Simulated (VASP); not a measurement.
A 71-atom supercell of GaN (wurtzite) holds Si on the Ga site with a neighbouring N vacancy in charge state -1. It is relaxed twice in PBE, with the total moment held at 1 and at 3 μB. All values below are single-point results on these PBE geometries, from HSE06 screened hybrid, VASP's PBE PAW potentials (set 64) (plane waves; VASP 6.6.1). Settings: PREC = Normal, LREAL = Auto, ISYM = 0, NELECT = 285.0, EDIFF = 1E-5, 400 eV cut-off, 1×1×1 Γ-centred mesh, Gaussian smearing of 0.050 eV, potentials Ga N Si.

The cell is charged, with a uniform compensating background. The supercell is sampled at Γ alone, which is coarse: total energies, pressure and levels can be off, energies of defects by several tenths of an eV.

Task: Which spin state lies lower, and by how much?

Result: The state with 1 μB lies lower, by 0.36 eV.

The cell is a supercell with a defect, built from GaN (wurtzite). The cell's shape and the atoms' positions come from PBE; nothing was relaxed in HSE06.
